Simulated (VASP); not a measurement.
Data:

```
BeZnSe2
1.0
    0.00000     2.69458     2.69458
    2.69458     0.00000     2.69458
   10.80531    10.80531    -0.02701
Zn Se Be
2 4 2
Direct
  0.01442   0.01442   0.98918
  0.98999   0.98999   0.25750
  0.24779   0.24779   0.06416
  0.22424   0.22424   0.33182
  0.24948   0.24948   0.56289
  0.27362   0.27362   0.79478
  0.98841   0.98841   0.50869
  0.01204   0.01204   0.74097
```

Method: PBEsol GGA, VASP's PBE PAW potentials (set 64) (plane waves; VASP). Run with 400 eV cut-off, 8×8×2 Γ-centred mesh, tetrahedra with Blöchl corrections, potentials Zn Se Be.

Tabulate the total density of states (states/eV per cell) against energy (eV; zero at the valence-band maximum or, without a gap, the Fermi level).

```json
[
 {"E (eV)": "-9.90", "DOS (states/eV)": "0.00"},
 {"E (eV)": "-9.25", "DOS (states/eV)": "0.00"},
 {"E (eV)": "-8.59", "DOS (states/eV)": "0.00"},
 {"E (eV)": "-7.94", "DOS (states/eV)": "0.00"},
 {"E (eV)": "-7.28", "DOS (states/eV)": "0.00"},
 {"E (eV)": "-6.63", "DOS (states/eV)": "21.9"},
 {"E (eV)": "-5.98", "DOS (states/eV)": "0.00"},
 {"E (eV)": "-5.43", "DOS (states/eV)": "3.59"},
 {"E (eV)": "-4.78", "DOS (states/eV)": "6.78"},
 {"E (eV)": "-4.12", "DOS (states/eV)": "1.90"},
 {"E (eV)": "-3.47", "DOS (states/eV)": "4.14"},
 {"E (eV)": "-2.81", "DOS (states/eV)": "5.31"},
 {"E (eV)": "-2.16", "DOS (states/eV)": "5.50"},
 {"E (eV)": "-1.50", "DOS (states/eV)": "5.37"},
 {"E (eV)": "-0.85", "DOS (states/eV)": "2.69"},
 {"E (eV)": "-0.19", "DOS (states/eV)": "0.88"},
 {"E (eV)": "0.46", "DOS (states/eV)": "0.00"},
 {"E (eV)": "1.12", "DOS (states/eV)": "0.00"},
 {"E (eV)": "1.66", "DOS (states/eV)": "0.00"},
 {"E (eV)": "2.32", "DOS (states/eV)": "0.07"},
 {"E (eV)": "2.97", "DOS (states/eV)": "2.35"},
 {"E (eV)": "3.63", "DOS (states/eV)": "5.31"}
]
```
The run held only 31 bands for 52 electrons, so higher conduction states are missing, and the density near the table's upper end may be too low.

Within 2 eV below the valence-band maximum the largest weight inside VASP's projection spheres is Se p.

The structure was generated: Be2Zn2Se4 was put into an ordered model structure (R3m), which need not be its known phase. It was relaxed first.
